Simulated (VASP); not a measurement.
Cu interstitial in a 216-atom supercell of Si (diamond). The numbers are results of PBE GGA, VASP's PBE PAW potentials (set 64) (plane waves; VASP 6.6.1), not measurements. Settings: PREC = Normal, LREAL = Auto, EDIFF = 1E-5, 400 eV cut-off, 1×1×1 Γ-centred mesh, Gaussian smearing of 0.050 eV, potentials Si Cu.

The supercell is sampled at Γ alone, which is coarse: total energies, pressure and levels can be off, energies of defects by several tenths of an eV.

The cell is small, and no image-charge or alignment corrections are applied, so charged states are rough. Cells without a magnetic element ran without spin where the electron count is even or the host is a metal, so triplet states are missed.

| charge q | E(defect, q) − E(host) (eV) |
|---|---|
| 0 | -2.301 |
| -1 | 3.831 |

In the host supercell the valence-band maximum lies at 5.628 eV and the gap is 0.75 eV.

Task: With the elements' solids or diatomic molecules as reservoirs (μ(Cu) = -3.730 eV), what is the formation energy of the neutral defect?

Result: E_f = -2.301 − (-3.730) = 1.43 eV.

Task: Where do the levels between neighbouring charge states lie, counted from the valence-band maximum?

Result: With ε(q/q−1) = E(q−1) − E(q) − E_VBM: ε(0/-1) = 0.50 eV, inside the gap. This is no proof of a real acceptor level: interstitial Cu in silicon is a donor, and the uncorrected energy of the charged cell, with its extra electrons near the conduction-band edge, can misplace the level. The positive state is not part of this set, so this doesn't settle which states are stable.

Runs of the series that failed, ran out of time, didn't relax or are held back are left out.

The neutral cell ran spin-polarised with one unpaired electron, the charged cell without spin.
